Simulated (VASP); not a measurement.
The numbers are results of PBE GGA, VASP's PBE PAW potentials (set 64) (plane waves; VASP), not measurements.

Input for VASP

**INCAR**
```
LASPH  =  .TRUE.
LCHARG  =  .FALSE.
ISIF  =  2
SIGMA  =  0.1   ! width (eV)
LWAVE  =  .FALSE.
EDIFF  =  1E-6
ENCUT  =  400   ! plane-wave cut-off (eV)
PREC  =  Single
GGA  =  PE
ALGO  =  Normal   ! blocked Davidson
ISMEAR  =  1
NELM  =  100   ! most electronic steps
LREAL  =  .FALSE.   ! projection in real space or not
SYSTEM  =  ZnNi
LMAXMIX  =  4
```

### POSCAR
```
ZnNi
1
    2.8891300000     0.0000000000     0.0000000000
    0.0000000000     2.8891300000     0.0000000000
    0.0000000000     0.0000000000     2.8891300000
Zn Ni
1 1
Direct
  0.5000000000   0.5000000000   0.5000000000
  0.0000000000   0.0000000000   0.0000000000
```

**KPOINTS**
```
Regular mesh
0
G
  11 11 11
0 0 0
```

POTCAR, in this order: Zn Ni (PBE.64 set). Program: vasp_std.

Task: What will the output report for the number of irreducible k-points (NKPTS), number of bands (NBANDS), largest plane-wave count, number of space-group operations, FFT grid (NGX, NGY, NGZ)?

Result: 
```yaml
number of irreducible k-points (NKPTS): 56
number of bands (NBANDS): 15
largest_plane_wave_count: 461
number_of_space_group_operations: 48
FFT grid (NGX, NGY, NGZ): 20 × 20 × 20
```

The structure comes from a computed database's ZnNi entry (Pm-3m); how it stands against other phases isn't given here. The cell was not relaxed at this level. The run is one of a series of settings (PREC = Single against the base run), some of them coarse on purpose. The run is not spin-polarised, so no magnetic state was tried.
